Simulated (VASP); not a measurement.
HfTeSe:

```
Hf Te Se
1.0
     4.23228    0.00000    0.00000
    -2.11614    3.66526    0.00000
     0.00000    0.00000    4.30852
Hf Te Se
1 1 1
Direct
  0.00000 0.00000 0.00000
  0.66667 0.33333 0.50000
  0.33333 0.66667 0.00000
```

The cell was built by a generator and needn't be a form met in nature.

* Program: VASP 6.6.1
* Task: relaxation of cell and atoms
* Functional: PBE
* Potentials or basis: VASP PAW PBE potentials, release 64 (Hf_pv, Te, Se)
* Cutoff: 520 eV
* k mesh: 4 × 4 × 4
* Occupations: gaussian, width 0.15 eV
* Spin: no spin polarisation

At the start: pressure 16.7 GPa; volume 22.28 Å³/atom.

**Question.** How do energy, volume and symmetry change on relaxing?

**Answer.** Over 14 steps the energy falls by 279.2 meV/atom and the volume is 23.03 Å³/atom (+3.4 %); space group P-6m2 (No. 187, to 0.05 Å).

The path:
| step | energy change (eV) | largest force (eV/Å) | pressure (GPa) | volume (Å³) |
| --- | --- | --- | --- | --- |
| 1 | 0.0000 | 0.0000 | 16.74 | 66.84 |
| 2 | 0.0864 | 0.0000 | -12.87 | 91.39 |
| 3 | -0.6503 | 0.0000 | -2.39 | 77.62 |
| 4 | -0.6527 | 0.0000 | -1.69 | 77.03 |
| 5 | -0.6527 | 0.0000 | -1.42 | 76.82 |
| 6 | -0.7205 | 0.0000 | -1.02 | 75.02 |
| 7 | -0.7748 | 0.0000 | -0.22 | 72.57 |
| 8 | -0.8220 | 0.0000 | 2.03 | 67.44 |
| 9 | -0.8139 | 0.0000 | 0.46 | 70.44 |
| 10 | -0.8340 | 0.0000 | 0.91 | 68.95 |
| 11 | -0.8335 | 0.0000 | 1.39 | 68.30 |
| 12 | -0.8345 | 0.0000 | 1.27 | 68.55 |
| 13 | -0.8175 | 0.0000 | -2.13 | 70.52 |
| 14 | -0.8377 | 0.0000 | 0.10 | 69.10 |

Final structure:
```xyz
3
Lattice="4.6484 0.0000 0.0000 -2.3242 4.0257 0.0000 0.0000 0.0000 3.6925" Properties=species:S:1:pos:R:3 pbc="T T T"
Hf    0.0000    0.0000    0.0000
Te    2.3242    1.3419    1.8463
Se    0.0000    2.6838    0.0000
```

Caveat: the k mesh is coarse (spacing up to 0.43 Å⁻¹), so the values aren't converged.

The PBE cell relaxation behind this (3 atoms in its input) took 41 s (wall time) on one MPI rank of Intel Xeon Platinum 8488C (Sapphire Rapids). The command was `mpirun -np 1 vasp_std > vasp.out`. The host was shared with other jobs.
